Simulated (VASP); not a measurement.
OSZICAR of a VASP run on C₂₁₅N:

### OSZICAR
```
       N       E                     dE             d eps       ncg     rms          rms(c)
DAV:   1    -0.195876009360E+04   -0.19588E+04   -0.20354E-05  2796   0.723E-03    0.311E-03
RMM:   2    -0.195876009339E+04    0.20619E-06   -0.33759E-06  1664   0.278E-03    0.159E-03
RMM:   3    -0.195876009336E+04    0.32363E-07   -0.12587E-06  1718   0.136E-03    0.734E-04
RMM:   4    -0.195876009338E+04   -0.21690E-07   -0.31843E-07  1669   0.655E-04
   1 F= -.19587601E+04 E0= -.19587601E+04  d E =-.457935E-13  mag=     1.0000
```

**Question.** Which electronic solver shows in the log?

**Answer.** It is blocked Davidson (ALGO = Normal, or the opening steps of other solvers) and then RMM-DIIS (ALGO = Fast or VeryFast). The INCAR had ALGO = Fast.

**Question.** How was spin treated?

**Answer.** Collinear spin (ISPIN = 2): the summary line carries one mag value, 1.00 μB in the cell.

**Question.** Can the final energy be trusted as converged?

**Answer.** The run converged. It stopped with EDIFF = 1E-6, NELM = 100 (PBE GGA, plane waves, VASP's PBE PAW potentials (set 64)).   The supercell is sampled at Γ alone, which is coarse: total energies, pressure and levels can be off, energies of defects by several tenths of an eV.

The cell is a supercell with a defect, built from C (diamond): N_C. The total moment is imposed (NUPDOWN), so this need not be the lowest spin state.
